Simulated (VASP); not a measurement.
# NaPd3 (P6/mmm) in VASP: further runs

Runs on NaPd3. Level: PBE. Tasks: single point, relaxation of cell and atoms.

Program: VASP 6.6.1. These are calculated values, not measurements. Logs are shortened: lines on timing, memory, paths and dates and some standing lists are left out, and cuts for length are marked.

### Step 1. The cell of the first run

It takes space group P6/mmm (No. 191, hexagonal). The conventional cell has a = 4.130 Å, b = 4.130 Å, c = 4.359 Å, α = 90.00°, β = 90.00°, γ = 120.00°. Within 2.9 Å of Na (site symmetry 6/mmm) lie 8 Pd at 2.18 to 2.38 Å. Within 2.9 Å of Pd (site symmetry 6/mmm) lie 2 Na at 2.18 Å. Pd (site symmetry -6m2) has 3 Pd at 2.38 Å and 3 Na at 2.38 Å within 3.2 Å.

### Step 2. Single point, PBE

INCAR

```
SYSTEM = NaPd3
PREC = Accurate
ENCUT = 500
EDIFF = 1E-6
ISMEAR = 0
SIGMA = 0.1
LREAL = .FALSE.
LASPH = .TRUE.
NELM = 120
ALGO = Normal
ISIF = 2
LWAVE = .FALSE.
LCHARG = .FALSE.
GGA = PE
NBANDS = 26
GGA_COMPAT = .FALSE.
```

KPOINTS

```
regular mesh
0
G
  6 6 4
  0 0 0
```

POSCAR

```
NaPd3
1.0
    4.1304193795      0.0000000000      0.0000000000
   -2.0652096898      3.5770481110      0.0000000000
    0.0000000000      0.0000000000      4.3592290371
Na Pd
1 3
Direct
    0.0000000000      0.0000000000      0.0000000000
    0.0000000000      0.0000000000      0.5000000000
    0.3333333333      0.6666666667      0.0000000000
    0.6666666667      0.3333333333      0.0000000000
```

Potentials or basis: VASP PAW PBE potentials, release 64 (Na_pv, Pd).

The run is started by

```sh
> cat potpaw_PBE.64/Na_pv/POTCAR potpaw_PBE.64/Pd/POTCAR > POTCAR
> mpirun -np 1 vasp_std > vasp.out
```

OUTCAR:

```text
SYSTEM = NaPd3
   PREC = Accurate
   ENCUT = 500
   EDIFF = 1E-6
   ISMEAR = 0
   LREAL = .FALSE.
   LASPH = .TRUE.
   NELM = 120
   ISIF = 2
   GGA = PE

 ion  position               nearest neighbor table
   1  0.000  0.000  0.000-   2 2.18   2 2.18   4 2.38   3 2.38   4 2.38   3 2.38   4 2.38   3 2.38

   2  0.000  0.000  0.500-   1 2.18   1 2.18   4 3.23   3 3.23   3 3.23   4 3.23   4 3.23   4 3.23
                             3 3.23   3 3.23   4 3.23   4 3.23   3 3.23   3 3.23
   3  0.333  0.667  0.000-   4 2.38   1 2.38   4 2.38   1 2.38   1 2.38   4 2.38   2 3.23   2 3.23
                             2 3.23   2 3.23   2 3.23   2 3.23
   4  0.667  0.333  0.000-   3 2.38   1 2.38   3 2.38   1 2.38   1 2.38   3 2.38   2 3.23   2 3.23
                             2 3.23   2 3.23   2 3.23   2 3.23

  LATTYP: Found a hexagonal cell.
 ALAT       =     4.1304193795
 C/A-ratio  =     1.0553962289

  Lattice vectors:

 A1 = (   4.1304193795,   0.0000000000,   0.0000000000)
 A2 = (  -2.0652096898,   3.5770481110,   0.0000000000)
 A3 = (   0.0000000000,   0.0000000000,   4.3592290371)

Analysis of symmetry for initial positions (statically):
=====================================================================
 Subroutine PRICEL returns:
 Original cell was already a primitive cell.

 Routine SETGRP: Setting up the symmetry group for a
 hexagonal supercell.

 Subroutine GETGRP returns: Found 24 space group operations
 (whereof 24 operations were pure point group operations)
 out of a pool of 24 trial point group operations.

The static configuration has the point symmetry D_6h.

Analysis of symmetry for dynamics (positions and initial velocities):
=====================================================================
 Subroutine PRICEL returns:
 Original cell was already a primitive cell.

 Routine SETGRP: Setting up the symmetry group for a
 hexagonal supercell.

 Subroutine GETGRP returns: Found 24 space group operations
 (whereof 24 operations were pure point group operations)
 out of a pool of 24 trial point group operations.

The dynamic configuration has the point symmetry D_6h.

 Subroutine INISYM returns: Found 24 space group operations
 (whereof 24 operations are pure point group operations),
 and found     1 'primitive' translations

----------------------------------------------------------------------------------------

                                     Primitive cell

  volume of cell :      64.4063

[... 87 lines left out ...]
   NELM   =    120;   NELMIN=  2; NELMDL= -5     # of ELM steps
   EDIFF  = 0.1E-05   stopping-criterion for ELM
   LREAL  =      F    real-space projection
   EDIFFG = 0.1E-04   stopping-criterion for IOM
   NSW    =      0    number of steps for IOM
   IBRION =     -1    ionic relax: 0-MD 1-quasi-New 2-CG
   NFREE  =      0    steps in history (QN), initial steepest desc. (CG)
   ISIF   =      2    stress and relaxation
   ISYM   =      2    0-nonsym 1-usesym 2-fastsym
   POTIM  = 0.5000    time-step for ionic-motion
   TEBEG  =    0.0;   TEEND  =   0.0 temperature during run
   PSTRESS=    0.0 pullay stress
   NELECT =      37.0000    total number of electrons
   NUPDOWN=      -1.0000    fix difference up-down
   EMIN   =  10.00;   EMAX   =-10.00  energy-range for DOS
   EFERMI =   0.00;   METHOD = LEGACY
   ISMEAR =     0;   SIGMA  =   0.10  broadening in eV -4-tet -1-fermi 0-gaus
   EFERMI_NEDOS =   21; number of points for ismear=-14 and -15
   IALGO  =     38    algorithm
   IMIX   =      4    mixing-type and parameters
     AMIX     =   0.40;   BMIX     =  1.00
     AMIX_MAG =   1.60;   BMIX_MAG =  1.00
  volume/ion in A,a.u.               =      16.10       108.66
  Fermi-wavevector in a.u.,A,eV,Ry     =   1.360920  2.571766 25.199387  1.852103
  Thomas-Fermi vector in A             =   2.487541
   LORBIT       =      0    0 simple, 1 ext, 2 COOP (PROOUT), +10 PAW based schemes
   GGA     = PE    functional components
   LHFCALC =     F    Hartree Fock is set to
   AEXX    =    0.0000 exact exchange contribution
   IVDW    =     0    specifies the selected vdW correction
   LEPSILON=     F    determine dielectric tensor
   LRPA    =     F    only Hartree local field effects (RPA)
 non-spin polarized calculation
 Gauss-broadening in eV      SIGMA  =   0.10
  energy-cutoff  :      500.00
  volume of cell :       64.41
 maximum number of plane-waves:      1660
   NGX = 15   NGY = 15   NGZ = 15

 number of electron      36.9999981 magnetization

 Free energy of the ion-electron system (eV)
  ---------------------------------------------------
  ext. energy  EPLUGINS =         0.00000000
  ---------------------------------------------------
  free energy    TOTEN  =       -10.72924833 eV

  energy without entropy =      -10.71397644  energy(sigma->0) =      -10.72161238

 E-fermi :   6.5703     XC(G=0): -11.5235

 val. band max:        6.5490840076   @ k =   0.3333   0.1667   0.0000
 cond. band min:       6.6439443827   @ k =   0.5000  -0.0000   0.0000
 fundamental gap:      0.0948603751
 Fermi energy:         6.5703349052

 k-point     1 :       0.0000    0.0000    0.0000
  band No.  band energies     occupation
      1     -17.0785      2.00000
      2     -17.0785      2.00000
      3     -17.0687      2.00000
      4       0.9046      2.00000
      5       2.9519      2.00000
      6       3.4728      2.00000
[... 598 lines left out ...]
     25      20.6142      0.00000
     26      21.0254      0.00000

------------------------ aborting loop because EDIFF is reached ----------------------------------------

  FORCE on cell =-STRESS in cart. coord.  units (eV):
  Direction    XX          YY          ZZ          XY          YZ          ZX
  --------------------------------------------------------------------------------------
  -------------------------------------------------------------------------------------
  Total       17.3485653     17.3485653     10.3796364     -0.0000000      0.0000000      0.0000000
  in kB      431.5643161    431.5643161    258.2046758     -0.0000000      0.0000000      0.0000000
  external PRESSURE =     373.7777693 kB  Pullay stress =       0.0000000 kB

 VOLUME and BASIS-vectors are now :
 -----------------------------------------------------------------------------
  energy-cutoff  :      500.00
  volume of cell :       64.41
      direct lattice vectors                 reciprocal lattice vectors
     4.130419380  0.000000000  0.000000000     0.242106166  0.139780060  0.000000000
    -2.065209690  3.577048111  0.000000000     0.000000000  0.279560120  0.000000000
     0.000000000  0.000000000  4.359229037     0.000000000  0.000000000  0.229398362

 POSITION                                       TOTAL-FORCE (eV/Angst)
 -----------------------------------------------------------------------------------
      0.00000      0.00000      0.00000         0.000000      0.000000     -0.000000
      0.00000      0.00000      2.17961         0.000000      0.000000     -0.000000
     -0.00000      2.38470      0.00000        -0.000000     -0.000000      0.000000
      2.06521      1.19235      0.00000         0.000000      0.000000     -0.000000
 -----------------------------------------------------------------------------------
    total drift:                               -0.000000      0.000000      0.000000

  FREE ENERGIE OF THE ION-ELECTRON SYSTEM (eV)
  ---------------------------------------------------
  free  energy   TOTEN  =       -10.7292483257 eV

  energy  without entropy=      -10.7139764377  energy(sigma->0) =      -10.72161238
```

stdout:

```text
POSCAR found type information on POSCAR NaPd
 POSCAR found :  2 types and       4 ions
 scaLAPACK will be used
 LDA part: xc-table for (Slater+PW92), standard interpolation
 POSCAR, INCAR and KPOINTS ok, starting setup
 FFT: planning ... GRIDC
 FFT: planning ... GRID_SOFT
 FFT: planning ... GRID
 WAVECAR not read
 entering main loop
```

It took 26 s on 1 thread of Intel Xeon 6975P-C (Granite Rapids), shared host; peak memory 0.18 GiB.

What came out:

* Free energy: -10.7292 eV
* Pressure: 37.4 GPa

Caveat: the k points lie up to 0.36 Å⁻¹ apart.

### Step 3. Single point, PBE

This run uses another cell than the first one, of 23.10 Å³/atom, 1.435 times its volume.

INCAR

```
SYSTEM = NaPd3
PREC = Accurate
ENCUT = 500
EDIFF = 1E-6
ISMEAR = 0
SIGMA = 0.1
LREAL = .False.
LASPH = .True.
NELM = 120
ALGO = Normal
ISIF = 2
LWAVE = .False.
LCHARG = .False.
GGA = PE
NBANDS = 26
GGA_COMPAT = .False.
```

KPOINTS

```
Automatic mesh
0
Gamma
  12 12 10
  0 0 0
```

POSCAR

```
NaPd3
1.0
    4.6372013878      0.0000000000      0.0000000000
   -2.3186006939      4.0159342043      0.0000000000
    0.0000000000      0.0000000000      4.9613814782
Na Pd
1 3
Direct
    0.0000000000      0.0000000000      0.0000000000
    0.0000000000      0.0000000000      0.5000000000
    0.3333333333      0.6666666667      0.0000000000
    0.6666666667      0.3333333333      0.0000000000
```

Potentials or basis: VASP PAW PBE potentials, release 64 (Na_pv, Pd).

The run is started by

```sh
> cat potpaw_PBE.64/Na_pv/POTCAR potpaw_PBE.64/Pd/POTCAR > POTCAR
> mpirun -np 1 vasp_std > vasp.out
```

It took 2.2 min on 1 thread of Intel Xeon 6975P-C (Granite Rapids), shared host; peak memory 0.35 GiB.

Results (log left out):

```yaml
Free_energy: -12.9706 eV
Pressure: 0.1 GPa
```

Levels at points of the mesh, in eV from the Fermi level:
```tsv
k point	band 16	band 17	band 18	band 19	band 20	band 21	band 22	band 23
(0.00, 0.00, 0.00)	-0.62	-0.35	-0.11	-0.11	2.74	4.28	6.63	6.63
(0.50, 0.00, 0.00)	-0.43	-0.26	-0.23	0.07	0.56	3.35	4.67	6.31
(0.00, 0.00, 0.50)	-0.53	-0.53	-0.39	-0.39	-0.26	6.73	6.73	8.07
(0.50, 0.00, 0.50)	-0.43	-0.13	-0.08	0.27	1.61	2.17	2.37	4.82
```

### Step 4. Relaxation of cell and atoms, PBE

This run uses another cell than the first one, of 23.10 Å³/atom, 1.435 times its volume.

INCAR

```
SYSTEM = NaPd3
PREC     = Accurate       ! precision mode
ENCUT    = 500            ! plane-wave cutoff, eV
EDIFF    = 1E-7           ! SCF threshold, eV
ISMEAR   = 0              ! smearing method
SIGMA    = 0.1            ! smearing width, eV
LREAL    = .False.        ! projectors in reciprocal space
LASPH    = .True.         ! aspherical terms in the spheres
NELM     = 120            ! most SCF steps
ALGO     = Normal         ! electronic algorithm
ISIF     = 3              ! what is computed and relaxed
LWAVE    = .False.        ! write WAVECAR
LCHARG   = .False.        ! write CHGCAR
GGA      = PE             ! functional
IBRION   = 2              ! ionic algorithm
NSW      = 100            ! ionic steps
EDIFFG   = -0.01          ! ionic threshold
GGA_COMPAT= .False.      
NELMIN   = 4
```

KPOINTS

```
regular mesh
0
Gamma
  12 12 10
  0 0 0
```

POSCAR is that of step 3.

The run is started by

```sh
> cat potpaw_PBE.64/Na_pv/POTCAR potpaw_PBE.64/Pd/POTCAR > POTCAR
> mpirun -np 1 vasp_std > vasp.out
```

Wall time 2.5 min (1 thread of Intel Xeon 6975P-C (Granite Rapids), shared host); peak memory 0.32 GiB.

It converged, with:

| Quantity | Value |
| --- | --- |
| Free energy | -12.9706 eV |
| Pressure after relaxing | 0.0 GPa |

Final structure:
```cif
data_structure
_symmetry_space_group_name_H-M 'P 1'
_symmetry_Int_Tables_number 1
_cell_length_a 4.6372
_cell_length_b 4.6372
_cell_length_c 4.9614
_cell_angle_alpha 90.000
_cell_angle_beta 90.000
_cell_angle_gamma 120.000
_cell_volume 92.39
loop_
_atom_site_label
_atom_site_type_symbol
_atom_site_fract_x
_atom_site_fract_y
_atom_site_fract_z
_atom_site_occupancy
Na1 Na 0.00000 0.00000 0.00000 1
Pd1 Pd 0.00000 0.00000 0.50000 1
Pd2 Pd 0.33333 0.66667 0.00000 1
Pd3 Pd 0.66667 0.33333 0.00000 1
```

Levels at points of the mesh, in eV from the Fermi level:
```
           k point  band 16  band 17  band 18  band 19  band 20  band 21  band 22
(0.00, 0.00, 0.00)    -0.62    -0.35    -0.11    -0.11     2.74     4.28     6.63
(0.50, 0.00, 0.00)    -0.43    -0.26    -0.23     0.07     0.56     3.35     4.67
(0.00, 0.00, 0.50)    -0.53    -0.53    -0.39    -0.39    -0.26     6.73     6.73
(0.50, 0.00, 0.50)    -0.44    -0.13    -0.08     0.27     1.61     2.17     2.37
```

Caveat: the relaxation stopped at its first step, so nothing moved.

### Step 5. The runs side by side

```tsv
task	cell	k mesh	gap on the mesh (eV)	pressure (GPa)
single point	a = 4.130, b = 4.130, c = 4.359 Å, angles 90.0, 90.0, 120.0°, 4 atoms	6 × 6 × 4	none	37.4
single point	a = 4.637, b = 4.637, c = 4.961 Å, angles 90.0, 90.0, 120.0°, 4 atoms	12 × 12 × 10	none	0.1
relaxation of cell and atoms	relaxed from a = 4.637, b = 4.637, c = 4.961 Å, angles 90.0, 90.0, 120.0°, 4 atoms	12 × 12 × 10	none	0.0
```

Alike in all rows: level PBE; potentials or basis VASP PAW PBE potentials, release 64 (Na_pv, Pd); no spin polarisation; cutoff (eV) 500; smearing gaussian 0.1 eV.

Caveats: some runs use coarse meshes; the relaxation stopped at its first step, so nothing moved (some runs).

Absolute energies hang on the potentials; compare differences alone.
